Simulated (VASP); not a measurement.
# RbSnI3 (Pm-3m) in VASP: further runs

One crystal, RbSnI3, is run at these levels: PBE; tasks: single point.

All numbers are computed with VASP 6.6.1; they aren't measurements. Logs are shortened: lines on timing, memory, paths and dates and some standing lists are left out, and cuts for length are marked.

## Step 1: The crystal as given

Symmetry: Pm-3m, No. 221, cubic system. The conventional cell has a = 6.224 Å, b = 6.224 Å, c = 6.224 Å, α = 90.00°, β = 90.00°, γ = 90.00°. Rb (site symmetry m-3m) is surrounded by 12 I at 4.40 Å. Around Sn (site symmetry m-3m) lie 6 I at 3.11 Å. Around I (site symmetry 4/mmm) lie 2 Sn at 3.11 Å.

The cell was built by a generator and needn't be a form met in nature.

## Step 2: Single point, PBE

File INCAR:

```
SYSTEM = RbSnI3
  PREC = Accurate
  ENCUT = 520
  EDIFF = 1E-6
  ISMEAR = -1
  SIGMA = 0.02
  LREAL = .FALSE.
  LASPH = .TRUE.
  NELM = 100
  ALGO = Normal
  ISIF = 2
  LWAVE = .FALSE.
  LCHARG = .FALSE.
  GGA = PE
  NBANDS = 30
```

File KPOINTS:

```
regular mesh
0
G
  4 4 4
  0 0 0
```

File POSCAR:

```
RbSnI3
1.0
    6.2241271587      0.0000000000      0.0000000000
    0.0000000000      6.2241271587      0.0000000000
    0.0000000000      0.0000000000      6.2241271587
Rb Sn I
1 1 3
Direct
    0.0000000000      0.0000000000      0.0000000000
    0.5000000000      0.5000000000      0.5000000000
    0.5000000000      0.5000000000      0.0000000000
    0.5000000000      0.0000000000      0.5000000000
    0.0000000000      0.5000000000      0.5000000000
```

Potentials or basis: VASP PAW PBE potentials, release 64 (Rb_sv, Sn_d, I).

The run is started by

```bash
$ cat potpaw_PBE.64/Rb_sv/POTCAR potpaw_PBE.64/Sn_d/POTCAR potpaw_PBE.64/I/POTCAR > POTCAR
$ mpirun -np 1 vasp_std > vasp.out
```

OUTCAR:

```text
SYSTEM = RbSnI3
   PREC = Accurate
   ENCUT = 520
   EDIFF = 1E-6
   ISMEAR = -1
   LREAL = .FALSE.
   LASPH = .TRUE.
   NELM = 100
   ISIF = 2
   GGA = PE

 ion  position               nearest neighbor table
   1  0.000  0.000  0.000-   3 4.40   4 4.40   5 4.40   4 4.40   5 4.40   3 4.40   5 4.40   5 4.40
                             3 4.40   4 4.40   4 4.40   3 4.40
   2  0.500  0.500  0.500-   3 3.11   4 3.11   5 3.11   3 3.11   4 3.11   5 3.11
   3  0.500  0.500  0.000-   2 3.11   2 3.11   1 4.40   1 4.40   1 4.40   1 4.40
   4  0.500  0.000  0.500-   2 3.11   2 3.11   1 4.40   1 4.40   1 4.40   1 4.40
   5  0.000  0.500  0.500-   2 3.11   2 3.11   1 4.40   1 4.40   1 4.40   1 4.40

  LATTYP: Found a simple cubic cell.
 ALAT       =     6.2241271587

  Lattice vectors:

 A1 = (   6.2241271587,   0.0000000000,   0.0000000000)
 A2 = (   0.0000000000,   6.2241271587,   0.0000000000)
 A3 = (   0.0000000000,   0.0000000000,   6.2241271587)

Analysis of symmetry for initial positions (statically):
=====================================================================
 Subroutine PRICEL returns:
 Original cell was already a primitive cell.

 Routine SETGRP: Setting up the symmetry group for a
 simple cubic supercell.

 Subroutine GETGRP returns: Found 48 space group operations
 (whereof 48 operations were pure point group operations)
 out of a pool of 48 trial point group operations.

The static configuration has the point symmetry O_h .

Analysis of symmetry for dynamics (positions and initial velocities):
=====================================================================
 Subroutine PRICEL returns:
 Original cell was already a primitive cell.

 Routine SETGRP: Setting up the symmetry group for a
 simple cubic supercell.

 Subroutine GETGRP returns: Found 48 space group operations
 (whereof 48 operations were pure point group operations)
 out of a pool of 48 trial point group operations.

The dynamic configuration has the point symmetry O_h .

 Subroutine INISYM returns: Found 48 space group operations
 (whereof 48 operations are pure point group operations),
 and found     1 'primitive' translations

----------------------------------------------------------------------------------------

                                     Primitive cell

  volume of cell :     241.1212

  direct lattice vectors                    reciprocal lattice vectors
     6.224127159  0.000000000  0.000000000     0.160665098  0.000000000  0.000000000
     0.000000000  6.224127159  0.000000000     0.000000000  0.160665098  0.000000000
     0.000000000  0.000000000  6.224127159     0.000000000  0.000000000  0.160665098

  length of vectors
     6.224127159  6.224127159  6.224127159     0.160665098  0.160665098  0.160665098

  position of ions in fractional coordinates (direct lattice)
     0.000000000  0.000000000  0.000000000
     0.500000000  0.500000000  0.500000000
     0.500000000  0.500000000  0.000000000
     0.500000000  0.000000000  0.500000000
     0.000000000  0.500000000  0.500000000

  ion indices of the primitive-cell ions
   primitive index   ion index
                 1           1
                 2           2
                 3           3
                 4           4
                 5           5

----------------------------------------------------------------------------------------

 KPOINTS: regular mesh

Automatic generation of k-mesh.
 Grid dimensions read from file:
 generate k-points for:    4    4    4

 Generating k-lattice:

  Cartesian coordinates                     Fractional coordinates (reciprocal lattice)
     0.040166275  0.000000000  0.000000000     0.250000000  0.000000000  0.000000000
     0.000000000  0.040166275  0.000000000     0.000000000  0.250000000  0.000000000
     0.000000000  0.000000000  0.040166275     0.000000000  0.000000000  0.250000000

  Length of vectors
     0.040166275  0.040166275  0.040166275

  Shift w.r.t. Gamma in fractional coordinates (k-lattice)
     0.000000000  0.000000000  0.000000000

 Subroutine IBZKPT returns following result:
 ===========================================

 Found     10 irreducible k-points:

 Following reciprocal coordinates:
            Coordinates               Weight
  0.000000  0.000000  0.000000      1.000000
  0.250000  0.000000  0.000000      6.000000
  0.500000  0.000000  0.000000      3.000000
  0.250000  0.250000  0.000000     12.000000
  0.500000  0.250000  0.000000     12.000000
  0.500000  0.500000  0.000000      3.000000
  0.250000  0.250000  0.250000      8.000000
  0.500000  0.250000  0.250000     12.000000
  0.500000  0.500000  0.250000      6.000000
  0.500000  0.500000  0.500000      1.000000
   k-points           NKPTS =     10   k-points in BZ     NKDIM =     10   number of bands    NBANDS=     30
   number of dos      NEDOS =    301   number of ions     NIONS =      5
   total plane-waves  NPLWV = 110592
   dimension x,y,z NGX =    48 NGY =   48 NGZ =   48
   dimension x,y,z NGXF=    96 NGYF=   96 NGZF=   96
   ions per type =               1   1   3
   NGX,Y,Z   is equivalent  to a cutoff of  12.82, 12.82, 12.82 a.u.
   NGXF,Y,Z  is equivalent  to a cutoff of  25.64, 25.64, 25.64 a.u.
 SYSTEM =  RbSnI3
   PREC   = accura    normal or accurate (medium, high low for compatibility)
   ISTART =      0    job   : 0-new  1-cont  2-samecut
   ICHARG =      2    charge: 1-file 2-atom 10-const
   ISPIN  =      1    spin polarized calculation?
   LNONCOLLINEAR =      F non collinear calculations
   LSORBIT =      F    spin-orbit coupling
   LASPH  =      T    aspherical Exc in radial PAW
   ENCUT  =  520.0 eV  38.22 Ry    6.18 a.u.  11.57 11.57 11.57*2*pi/ulx,y,z
   NELM   =    100;   NELMIN=  2; NELMDL= -5     # of ELM steps
   EDIFF  = 0.1E-05   stopping-criterion for ELM
   LREAL  =      F    real-space projection
   EDIFFG = 0.1E-04   stopping-criterion for IOM
   NSW    =      0    number of steps for IOM
   IBRION =     -1    ionic relax: 0-MD 1-quasi-New 2-CG
   NFREE  =      0    steps in history (QN), initial steepest desc. (CG)
   ISIF   =      2    stress and relaxation
   ISYM   =      2    0-nonsym 1-usesym 2-fastsym
   POTIM  = 0.5000    time-step for ionic-motion
   TEBEG  =    0.0;   TEEND  =   0.0 temperature during run
   PSTRESS=    0.0 pullay stress
   NELECT =      44.0000    total number of electrons
   NUPDOWN=      -1.0000    fix difference up-down
   EMIN   =  10.00;   EMAX   =-10.00  energy-range for DOS
   EFERMI =   0.00;   METHOD = LEGACY
   ISMEAR =    -1;   SIGMA  =   0.02  broadening in eV -4-tet -1-fermi 0-gaus
   EFERMI_NEDOS =   21; number of points for ismear=-14 and -15
   IALGO  =     38    algorithm
   IMIX   =      4    mixing-type and parameters
     AMIX     =   0.40;   BMIX     =  1.00
     AMIX_MAG =   1.60;   BMIX_MAG =  1.00
  volume/ion in A,a.u.               =      48.22       325.43
  Fermi-wavevector in a.u.,A,eV,Ry     =   0.928568  1.754740 11.731479  0.862239
  Thomas-Fermi vector in A             =   2.054759
   LORBIT       =      0    0 simple, 1 ext, 2 COOP (PROOUT), +10 PAW based schemes
   GGA     = PE    functional components
   LHFCALC =     F    Hartree Fock is set to
   AEXX    =    0.0000 exact exchange contribution
   IVDW    =     0    specifies the selected vdW correction
   LEPSILON=     F    determine dielectric tensor
   LRPA    =     F    only Hartree local field effects (RPA)
 non-spin polarized calculation
  energy-cutoff  :      520.00
  volume of cell :      241.12
 maximum number of plane-waves:      6530
 NGX is ok and might be reduce to    48
   NGX = 23   NGY = 23   NGZ = 23

 number of electron      43.9999981 magnetization

 Free energy of the ion-electron system (eV)
  ---------------------------------------------------
  ext. energy  EPLUGINS =         0.00000000
  ---------------------------------------------------
  free energy    TOTEN  =       -13.74414884 eV

  energy without entropy =      -13.74414484  energy(sigma->0) =      -13.74414684

 E-fermi :   2.6730     XC(G=0):  -7.2617

 val. band max:        2.5130278808   @ k =   0.5000   0.5000   0.5000
 cond. band min:       2.8550482537   @ k =   0.5000   0.5000   0.5000
 fundamental gap:      0.3420203729
 Fermi energy:         2.6730495479

 k-point     1 :       0.0000    0.0000    0.0000
  band No.  band energies     occupation
      1     -25.4090      2.00000
      2     -19.6179      2.00000
      3     -19.6179      2.00000
      4     -19.5993      2.00000
      5     -19.5993      2.00000
      6     -19.5993      2.00000
[... 22 lines left out ...]
     29       7.1703      0.00000
     30       7.1703      0.00000

 k-point     2 :       0.2500    0.0000    0.0000
  band No.  band energies     occupation
      1     -25.4090      2.00000
      2     -19.6179      2.00000
      3     -19.6172      2.00000
      4     -19.5994      2.00000
      5     -19.5994      2.00000
      6     -19.5993      2.00000
[... 22 lines left out ...]
     29       6.6006      0.00000
     30       7.2215      0.00000

 k-point     3 :       0.5000    0.0000    0.0000
  band No.  band energies     occupation
      1     -25.4089      2.00000
      2     -19.6179      2.00000
      3     -19.6165      2.00000
      4     -19.5994      2.00000
      5     -19.5994      2.00000
      6     -19.5993      2.00000
[... 22 lines left out ...]
     29       7.2180      0.00000
     30       7.2375      0.00000

 k-point     4 :       0.2500    0.2500    0.0000
  band No.  band energies     occupation
      1     -25.4089      2.00000
      2     -19.6176      2.00000
      3     -19.6168      2.00000
      4     -19.5994      2.00000
      5     -19.5994      2.00000
      6     -19.5994      2.00000
[... 22 lines left out ...]
     29       7.0134      0.00000
     30       7.1961      0.00000

 k-point     5 :       0.5000    0.2500    0.0000
  band No.  band energies     occupation
      1     -25.4089      2.00000
      2     -19.6175      2.00000
      3     -19.6162      2.00000
      4     -19.5995      2.00000
      5     -19.5995      2.00000
      6     -19.5994      2.00000
[... 22 lines left out ...]
     29       7.2494      0.00000
     30       7.6229      0.00000

 k-point     6 :       0.5000    0.5000    0.0000
  band No.  band energies     occupation
      1     -25.4089      2.00000
      2     -19.6172      2.00000
      3     -19.6157      2.00000
      4     -19.5996      2.00000
      5     -19.5994      2.00000
      6     -19.5994      2.00000
[... 22 lines left out ...]
     29       7.3518      0.00000
     30       7.3837      0.00000

 k-point     7 :       0.2500    0.2500    0.2500
  band No.  band energies     occupation
      1     -25.4089      2.00000
      2     -19.6168      2.00000
      3     -19.6168      2.00000
      4     -19.5994      2.00000
      5     -19.5994      2.00000
      6     -19.5994      2.00000
[... 22 lines left out ...]
     29       6.8654      0.00000
     30       7.7436      0.00000

 k-point     8 :       0.5000    0.2500    0.2500
  band No.  band energies     occupation
      1     -25.4089      2.00000
      2     -19.6168      2.00000
      3     -19.6161      2.00000
      4     -19.5995      2.00000
      5     -19.5995      2.00000
      6     -19.5994      2.00000
[... 22 lines left out ...]
     29       7.5598      0.00000
     30       7.5884      0.00000

 k-point     9 :       0.5000    0.5000    0.2500
  band No.  band energies     occupation
      1     -25.4089      2.00000
      2     -19.6165      2.00000
      3     -19.6157      2.00000
      4     -19.5996      2.00000
      5     -19.5995      2.00000
      6     -19.5995      2.00000
[... 22 lines left out ...]
     29       7.2432      0.00000
     30       7.9478      0.00000

 k-point    10 :       0.5000    0.5000    0.5000
  band No.  band energies     occupation
      1     -25.4088      2.00000
      2     -19.6157      2.00000
      3     -19.6157      2.00000
      4     -19.5996      2.00000
      5     -19.5996      2.00000
      6     -19.5996      2.00000
[... 22 lines left out ...]
     29       6.9601      0.00000
     30       8.3085      0.00000

------------------------ aborting loop because EDIFF is reached ----------------------------------------

  FORCE on cell =-STRESS in cart. coord.  units (eV):
  Direction    XX          YY          ZZ          XY          YZ          ZX
  --------------------------------------------------------------------------------------
  -------------------------------------------------------------------------------------
  Total        0.6764868      0.6764868      0.6764868     -0.0000000     -0.0000000      0.0000000
  in kB        4.4950502      4.4950502      4.4950502     -0.0000000     -0.0000000      0.0000000
  external PRESSURE =       4.4950502 kB  Pullay stress =       0.0000000 kB

 VOLUME and BASIS-vectors are now :
 -----------------------------------------------------------------------------
  energy-cutoff  :      520.00
  volume of cell :      241.12
      direct lattice vectors                 reciprocal lattice vectors
     6.224127159  0.000000000  0.000000000     0.160665098  0.000000000  0.000000000
     0.000000000  6.224127159  0.000000000     0.000000000  0.160665098  0.000000000
     0.000000000  0.000000000  6.224127159     0.000000000  0.000000000  0.160665098

 POSITION                                       TOTAL-FORCE (eV/Angst)
 -----------------------------------------------------------------------------------
      0.00000      0.00000      0.00000         0.000000      0.000000      0.000000
      3.11206      3.11206      3.11206         0.000000      0.000000      0.000000
      3.11206      3.11206      0.00000         0.000000      0.000000      0.000000
      3.11206      0.00000      3.11206         0.000000      0.000000      0.000000
      0.00000      3.11206      3.11206         0.000000      0.000000      0.000000
 -----------------------------------------------------------------------------------
    total drift:                                0.000000     -0.000000     -0.000000

  FREE ENERGIE OF THE ION-ELECTRON SYSTEM (eV)
  ---------------------------------------------------
  free  energy   TOTEN  =       -13.7441488372 eV

  energy  without entropy=      -13.7441448379  energy(sigma->0) =      -13.74414684
```

Wall time 64 s (1 thread of Intel Xeon Platinum 8488C (Sapphire Rapids), shared host); peak memory 0.35 GiB.

What came out:

- Free energy: -13.7441 eV
- Pressure: 0.4 GPa
- Band gap on the k mesh: 0.34 eV, direct

Caveat: spin-orbit coupling is left out, which moves the levels of the heavy elements. A k mesh can miss the band edges.

## Step 3: Single point, PBE (hydrostatic strain +5.0%)

File INCAR:

```
SYSTEM = RbSnI3
PREC = Accurate
ENCUT = 520
EDIFF = 1E-7
ISMEAR = -1
SIGMA = 0.02
LREAL = .False.
LASPH = .True.
NELM = 100
ALGO = Normal
ISIF = 2
LWAVE = .False.
LCHARG = .False.
GGA = PE
NBANDS = 30
```

File KPOINTS:

```
Automatic mesh
0
Gamma
  4 4 4
  0 0 0
```

POSCAR: that of step 2 with these lines changed.

```diff
@@ -2,5 +2,5 @@
 1.0
-    6.2241271587      0.0000000000      0.0000000000
-    0.0000000000      6.2241271587      0.0000000000
-    0.0000000000      0.0000000000      6.2241271587
+    6.5353335166      0.0000000000      0.0000000000
+    0.0000000000      6.5353335166      0.0000000000
+    0.0000000000      0.0000000000      6.5353335166
 Rb Sn I
```

Potentials or basis: VASP PAW PBE potentials, release 64 (Rb_sv, Sn_d, I).

The run is started by

```bash
$ cat potpaw_PBE.64/Rb_sv/POTCAR potpaw_PBE.64/Sn_d/POTCAR potpaw_PBE.64/I/POTCAR > POTCAR
$ mpirun -np 1 vasp_std > vasp.out
```

Run time: 93 s. Hardware: 1 thread of Intel Xeon Platinum 8488C (Sapphire Rapids), shared host; peak memory 0.39 GiB.

It converged, with:

- Free energy: -13.6015 eV
- Pressure: -1.4 GPa
- Band gap on the k mesh: 0.89 eV, direct

Levels at points of the mesh, in eV from the valence-band top:
| k point | band 19 | band 20 | band 21 | band 22 | band 23 | band 24 | band 25 | band 26 |
| --- | --- | --- | --- | --- | --- | --- | --- | --- |
| (0.00, 0.00, 0.00) | -1.40 | -1.34 | -1.34 | -1.34 | 2.50 | 4.38 | 4.38 | 4.40 |
| (0.50, 0.00, 0.00) | -1.50 | -1.38 | -1.38 | -1.07 | 1.51 | 3.80 | 4.18 | 4.18 |
| (0.50, 0.50, 0.00) | -1.61 | -1.61 | -0.97 | -0.52 | 1.24 | 1.24 | 3.95 | 4.13 |
| (0.50, 0.50, 0.50) | -0.96 | -0.96 | -0.96 | 0.00 | 0.89 | 0.89 | 0.89 | 3.26 |

Caveat: spin-orbit coupling is left out, which moves the levels of the heavy elements.
